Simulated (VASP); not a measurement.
# CeSi2Mo2C (P4/mmm) in VASP: single point with r2SCAN

Aim: the single point of CeSi2Mo2C with r2SCAN.

Program: VASP 6.6.1. These are calculated values, not measurements. Logs are shortened: lines on timing, memory, paths and dates and some standing lists are left out, and cuts for length are marked.

### Step 1. The cell of the first run

It takes space group P4/mmm (No. 123, tetragonal). Conventional cell: a = 4.213 Å, b = 4.213 Å, c = 5.340 Å, α = 90.00°, β = 90.00°, γ = 90.00°. Within 3.1 Å of Si (site symmetry 4mm) lie 2 Si at 2.36 to 2.98 Å and 4 Mo at 2.58 Å. Mo (site symmetry mmm) has 2 C at 2.11 Å and 4 Si at 2.58 Å within 2.8 Å. Ce (site symmetry 4/mmm) has 2 C at 2.67 Å and 8 Si at 3.20 Å and 8 Mo at 3.40 Å within 3.5 Å. C (site symmetry 4/mmm) has 4 Mo at 2.11 Å and 2 Ce at 2.67 Å within 2.8 Å.

### Step 2. Single point, r2SCAN

POSCAR

```
CeSi2Mo2C
1.0
    4.2127929632      0.0000000000      0.0000000000
    0.0000000000      4.2127929632      0.0000000000
    0.0000000000      0.0000000000      5.3399815060
Si Mo Ce C
2 2 1 1
Direct
    0.5000000000      0.5000000000      0.2792163168
    0.5000000000      0.5000000000      0.7207836832
    0.0000000000      0.5000000000      0.0000000000
    0.5000000000      0.0000000000      0.0000000000
    0.0000000000      0.0000000000      0.5000000000
    0.0000000000      0.0000000000      0.0000000000
```

INCAR.step1

```
SYSTEM = CeSi2Mo2C
PREC = Accurate
ENCUT = 520
ISMEAR = -1
SIGMA = 0.1
LREAL = .False.
LASPH = .True.
NELM = 100
NBANDS = 35
GGA = PE
ALGO = Normal
EDIFF = 1E-4
LWAVE = .True.
LCHARG = .False.
```

INCAR.step2

```
SYSTEM = CeSi2Mo2C
PREC = Accurate
ENCUT = 520
EDIFF = 1E-6
ISMEAR = -1
SIGMA = 0.1
LREAL = .False.
LASPH = .True.
NELM = 100
ALGO = Normal
ISIF = 2
LWAVE = .False.
LCHARG = .False.
METAGGA = R2SCAN
LMIXTAU = .True.
NBANDS = 35
ISTART = 1
```

KPOINTS

```
Automatic mesh
0
Gamma
  6 6 5
  0 0 0
```

Potentials or basis: VASP PAW PBE potentials, release 64 (Si, Mo_sv, Ce, C).

Command:

```bash
$ cat potpaw_PBE.64/Si/POTCAR potpaw_PBE.64/Mo_sv/POTCAR potpaw_PBE.64/Ce/POTCAR potpaw_PBE.64/C/POTCAR > POTCAR
$ cp INCAR.step1 INCAR
$ mpirun -np 1 vasp_std > vasp.out
$ cp INCAR.step2 INCAR
$ mpirun -np 1 vasp_std > vasp.out
```

OUTCAR:

```text
SYSTEM = CeSi2Mo2C
   PREC = Accurate
   ENCUT = 520
   EDIFF = 1E-6
   ISMEAR = -1
   LREAL = .False.
   LASPH = .True.
   NELM = 100
   ISIF = 2
   METAGGA = R2SCAN
   ISTART = 1

 ion  position               nearest neighbor table
   1  0.500  0.500  0.279-   2 2.36   3 2.58   4 2.58   4 2.58   3 2.58   2 2.98
   2  0.500  0.500  0.721-   1 2.36   3 2.58   4 2.58   4 2.58   3 2.58   1 2.98
   3  0.000  0.500  0.000-   6 2.11   6 2.11   1 2.58   2 2.58   1 2.58   2 2.58   4 2.98   4 2.98
                             4 2.98   4 2.98
   4  0.500  0.000  0.000-   6 2.11   6 2.11   1 2.58   1 2.58   2 2.58   2 2.58   3 2.98   3 2.98
                             3 2.98   3 2.98
   5  0.000  0.000  0.500-
   6  0.000  0.000  0.000-   3 2.11   4 2.11   3 2.11   4 2.11

  LATTYP: Found a simple tetragonal cell.
 ALAT       =     4.2127929632
 C/A-ratio  =     1.2675632419

  Lattice vectors:

 A1 = (   4.2127929632,   0.0000000000,   0.0000000000)
 A2 = (   0.0000000000,   4.2127929632,   0.0000000000)
 A3 = (   0.0000000000,   0.0000000000,   5.3399815060)

Analysis of symmetry for initial positions (statically):
=====================================================================
 Subroutine PRICEL returns:
 Original cell was already a primitive cell.

 Routine SETGRP: Setting up the symmetry group for a
 simple tetragonal supercell.

 Subroutine GETGRP returns: Found 16 space group operations
 (whereof 16 operations were pure point group operations)
 out of a pool of 16 trial point group operations.

The static configuration has the point symmetry D_4h.

Analysis of symmetry for dynamics (positions and initial velocities):
=====================================================================
 Subroutine PRICEL returns:
 Original cell was already a primitive cell.

 Routine SETGRP: Setting up the symmetry group for a
 simple tetragonal supercell.

 Subroutine GETGRP returns: Found 16 space group operations
 (whereof 16 operations were pure point group operations)
 out of a pool of 16 trial point group operations.

The dynamic configuration has the point symmetry D_4h.

 Subroutine INISYM returns: Found 16 space group operations
 (whereof 16 operations are pure point group operations),
 and found     1 'primitive' translations

----------------------------------------------------------------------------------------

                                     Primitive cell

  volume of cell :      94.7720

  direct lattice vectors                    reciprocal lattice vectors
     4.212792963  0.000000000  0.000000000     0.237372216  0.000000000  0.000000000
     0.000000000  4.212792963  0.000000000     0.000000000  0.237372216  0.000000000
     0.000000000  0.000000000  5.339981506     0.000000000  0.000000000  0.187266566

  length of vectors
     4.212792963  4.212792963  5.339981506     0.237372216  0.237372216  0.187266566

  position of ions in fractional coordinates (direct lattice)
     0.500000000  0.500000000  0.279216317
     0.500000000  0.500000000  0.720783683
     0.000000000  0.500000000  0.000000000
     0.500000000  0.000000000  0.000000000
     0.000000000  0.000000000  0.500000000
     0.000000000  0.000000000  0.000000000

  ion indices of the primitive-cell ions
   primitive index   ion index
                 1           1
                 2           2
                 3           3
                 4           4
                 5           5
                 6           6

----------------------------------------------------------------------------------------

 KPOINTS: Automatic mesh

Automatic generation of k-mesh.
 Grid dimensions read from file:
 generate k-points for:    6    6    5

 Generating k-lattice:

  Cartesian coordinates                     Fractional coordinates (reciprocal lattice)
     0.039562036  0.000000000  0.000000000     0.166666667  0.000000000  0.000000000
     0.000000000  0.039562036  0.000000000     0.000000000  0.166666667  0.000000000
     0.000000000  0.000000000  0.037453313     0.000000000  0.000000000  0.200000000

  Length of vectors
     0.039562036  0.039562036  0.037453313

  Shift w.r.t. Gamma in fractional coordinates (k-lattice)
     0.000000000  0.000000000  0.000000000

 Subroutine IBZKPT returns following result:
 ===========================================

 Found     30 irreducible k-points:

 Following reciprocal coordinates:
            Coordinates               Weight
  0.000000  0.000000  0.000000      1.000000
  0.166667  0.000000  0.000000      4.000000
  0.333333  0.000000  0.000000      4.000000
  0.500000  0.000000  0.000000      2.000000
  0.166667  0.166667  0.000000      4.000000
  0.333333  0.166667  0.000000      8.000000
[... 16 lines left out ...]
  0.333333  0.000000  0.400000      8.000000
  0.500000  0.000000  0.400000      4.000000
 [... further k-points ...]
   k-points           NKPTS =     30   k-points in BZ     NKDIM =     30   number of bands    NBANDS=     35
   number of dos      NEDOS =    301   number of ions     NIONS =      6
   total plane-waves  NPLWV =  40960
   dimension x,y,z NGX =    32 NGY =   32 NGZ =   40
   dimension x,y,z NGXF=    64 NGYF=   64 NGZF=   80
   ions per type =               2   2   1   1
   NGX,Y,Z   is equivalent  to a cutoff of  12.63, 12.63, 12.45 a.u.
   NGXF,Y,Z  is equivalent  to a cutoff of  25.26, 25.26, 24.91 a.u.
 SYSTEM =  CeSi2Mo2C
   PREC   = accura    normal or accurate (medium, high low for compatibility)
   ISTART =      1    job   : 0-new  1-cont  2-samecut
   ICHARG =      0    charge: 1-file 2-atom 10-const
   ISPIN  =      1    spin polarized calculation?
   LNONCOLLINEAR =      F non collinear calculations
   LSORBIT =      F    spin-orbit coupling
   LASPH  =      T    aspherical Exc in radial PAW
   ENCUT  =  520.0 eV  38.22 Ry    6.18 a.u.   7.83  7.83  9.93*2*pi/ulx,y,z
   NELM   =    100;   NELMIN=  2; NELMDL=  0     # of ELM steps
   EDIFF  = 0.1E-05   stopping-criterion for ELM
   LREAL  =      F    real-space projection
   EDIFFG = 0.1E-04   stopping-criterion for IOM
   NSW    =      0    number of steps for IOM
   IBRION =     -1    ionic relax: 0-MD 1-quasi-New 2-CG
   NFREE  =      0    steps in history (QN), initial steepest desc. (CG)
   ISIF   =      2    stress and relaxation
   ISYM   =      2    0-nonsym 1-usesym 2-fastsym
   POTIM  = 0.5000    time-step for ionic-motion
   TEBEG  =    0.0;   TEEND  =   0.0 temperature during run
   PSTRESS=    0.0 pullay stress
   NELECT =      52.0000    total number of electrons
   NUPDOWN=      -1.0000    fix difference up-down
   EMIN   =  10.00;   EMAX   =-10.00  energy-range for DOS
   EFERMI =   0.00;   METHOD = LEGACY
   ISMEAR =    -1;   SIGMA  =   0.10  broadening in eV -4-tet -1-fermi 0-gaus
   EFERMI_NEDOS =   21; number of points for ismear=-14 and -15
   IALGO  =     38    algorithm
   IMIX   =      4    mixing-type and parameters
     AMIX     =   0.40;   BMIX     =  1.00
     AMIX_MAG =   1.60;   BMIX_MAG =  1.00
  volume/ion in A,a.u.               =      15.80       106.59
  Fermi-wavevector in a.u.,A,eV,Ry     =   1.340240  2.532687 24.439378  1.796244
  Thomas-Fermi vector in A             =   2.468569
   LORBIT       =      0    0 simple, 1 ext, 2 COOP (PROOUT), +10 PAW based schemes
   METAGGA = R2SCAN    functional components
   LHFCALC =     F    Hartree Fock is set to
   AEXX    =    0.0000 exact exchange contribution
   IVDW    =     0    specifies the selected vdW correction
   LEPSILON=     F    determine dielectric tensor
   LRPA    =     F    only Hartree local field effects (RPA)
 non-spin polarized calculation
  energy-cutoff  :      520.00
  volume of cell :       94.77
 maximum number of plane-waves:      2570
 NGX is ok and might be reduce to    32
   NGX = 15   NGY = 15   NGZ = 19

 number of electron      52.0000009 magnetization

 Free energy of the ion-electron system (eV)
  ---------------------------------------------------
  ext. energy  EPLUGINS =         0.00000000
  ---------------------------------------------------
  free energy    TOTEN  =      -113.72346148 eV

  energy without entropy =     -113.56378895  energy(sigma->0) =     -113.64362522

 E-fermi :  10.2707     XC(G=0): -12.7661

 val. band max:       10.2480813487   @ k =   0.1667   0.1667   0.0000
 cond. band min:      10.2884065333   @ k =   0.3333   0.0000   0.2000
 fundamental gap:      0.0403251846
 Fermi energy:        10.2706813080

 k-point     1 :       0.0000    0.0000    0.0000
  band No.  band energies     occupation
      1     -52.6609      2.00000
      2     -52.5627      2.00000
      3     -26.3325      2.00000
      4     -26.3325      2.00000
      5     -26.0540      2.00000
      6     -25.9317      2.00000
[... 27 lines left out ...]
     34      11.3853      0.00003
     35      11.3880      0.00003

 k-point     2 :       0.1667    0.0000    0.0000
  band No.  band energies     occupation
      1     -52.6543      2.00000
      2     -52.5693      2.00000
      3     -26.3121      2.00000
      4     -26.3058      2.00000
      5     -26.0453      2.00000
      6     -25.9394      2.00000
[... 27 lines left out ...]
     34      11.2227      0.00015
     35      11.6641      0.00000

 k-point     3 :       0.3333    0.0000    0.0000
  band No.  band energies     occupation
      1     -52.6363      2.00000
      2     -52.5872      2.00000
      3     -26.2582      2.00000
      4     -26.2376      2.00000
      5     -26.0219      2.00000
      6     -25.9608      2.00000
[... 27 lines left out ...]
     34      11.1069      0.00047
     35      12.0171      0.00000

 k-point     4 :       0.5000    0.0000    0.0000
  band No.  band energies     occupation
      1     -52.6118      2.00000
      2     -52.6115      2.00000
      3     -26.2168      2.00000
      4     -26.1863      2.00000
      5     -26.0127      2.00000
      6     -25.9936      2.00000
[... 27 lines left out ...]
     34      11.2718      0.00009
     35      11.8337      0.00000

 k-point     5 :       0.1667    0.1667    0.0000
  band No.  band energies     occupation
      1     -52.6485      2.00000
      2     -52.5749      2.00000
      3     -26.3683      2.00000
      4     -26.2098      2.00000
      5     -26.0377      2.00000
      6     -25.9762      2.00000
[... 638 lines left out ...]
 k-point    22 :       0.1667    0.0000    0.4000
  band No.  band energies     occupation
      1     -52.6543      2.00000
      2     -52.5693      2.00000
      3     -26.3102      2.00000
      4     -26.3056      2.00000
      5     -26.0818      2.00000
      6     -25.9399      2.00000
[... 27 lines left out ...]
     34      11.4487      0.00002
     35      11.5335      0.00001

 k-point    23 :       0.3333    0.0000    0.4000
  band No.  band energies     occupation
      1     -52.6362      2.00000
      2     -52.5872      2.00000
      3     -26.2514      2.00000
      4     -26.2375      2.00000
      5     -26.0478      2.00000
      6     -25.9635      2.00000
[... 27 lines left out ...]
     34      11.4266      0.00002
     35      11.8205      0.00000

 k-point    24 :       0.5000    0.0000    0.4000
  band No.  band energies     occupation
      1     -52.6118      2.00000
      2     -52.6115      2.00000
      3     -26.2050      2.00000
      4     -26.1861      2.00000
      5     -26.0143      2.00000
      6     -26.0126      2.00000
[... 27 lines left out ...]
     34      11.2462      0.00012
     35      12.2645      0.00000

 [... further k-points ...]

------------------------ aborting loop because EDIFF is reached ----------------------------------------

  FORCE on cell =-STRESS in cart. coord.  units (eV):
  Direction    XX          YY          ZZ          XY          YZ          ZX
  --------------------------------------------------------------------------------------
  -------------------------------------------------------------------------------------
  Total        0.2161947      0.2161947      0.0301361      0.0000000     -0.0000000     -0.0000000
  in kB        3.6549020      3.6549020      0.5094691      0.0000000     -0.0000000     -0.0000000
  external PRESSURE =       2.6064244 kB  Pullay stress =       0.0000000 kB

 VOLUME and BASIS-vectors are now :
 -----------------------------------------------------------------------------
  energy-cutoff  :      520.00
  volume of cell :       94.77
      direct lattice vectors                 reciprocal lattice vectors
     4.212792963  0.000000000  0.000000000     0.237372216  0.000000000  0.000000000
     0.000000000  4.212792963  0.000000000     0.000000000  0.237372216  0.000000000
     0.000000000  0.000000000  5.339981506     0.000000000  0.000000000  0.187266566

 POSITION                                       TOTAL-FORCE (eV/Angst)
 -----------------------------------------------------------------------------------
      2.10640      2.10640      1.49101        -0.000000     -0.000000      0.034478
      2.10640      2.10640      3.84897         0.000000     -0.000000     -0.034478
      0.00000      2.10640      0.00000         0.000000      0.000000      0.000000
      2.10640      0.00000      0.00000         0.000000      0.000000      0.000000
      0.00000      0.00000      2.66999         0.000000      0.000000      0.000000
      0.00000      0.00000      0.00000         0.000000      0.000000      0.000000
 -----------------------------------------------------------------------------------
    total drift:                                0.000000      0.000000     -0.000000

  FREE ENERGIE OF THE ION-ELECTRON SYSTEM (eV)
  ---------------------------------------------------
  free  energy   TOTEN  =      -113.7234614812 eV

  energy  without entropy=     -113.5637889524  energy(sigma->0) =     -113.64362522
```

Run time: 5.4 min. Hardware: 1 thread of Intel Xeon Platinum 8488C (Sapphire Rapids), shared host; peak memory 0.28 GiB.

Results:

* Free energy: -113.7235 eV
* Pressure: 0.3 GPa
* Largest force: 0.034 eV/Å
* Band gap on the k mesh: zero (band 26 reaches 10.66 eV, above the bottom of band 27 at 9.81 eV)

Forces in eV/Å, atoms in the order of the input:
```
Si   0.000  0.000  0.034
Si   0.000  0.000 -0.034
Mo   0.000  0.000  0.000
Mo   0.000  0.000  0.000
Ce   0.000  0.000  0.000
C    0.000  0.000  0.000
```

Stress tensor (GPa, compression positive):
```
0.37 0.00 0.00
0.00 0.37 0.00
0.00 0.00 0.05
```

Caveat: the PAW data sets were made with another functional, which shifts forces and pressure a little; spin-orbit coupling is left out, which moves the levels of the heavy elements; without U or exact exchange the f levels are misplaced, which can shift volumes.
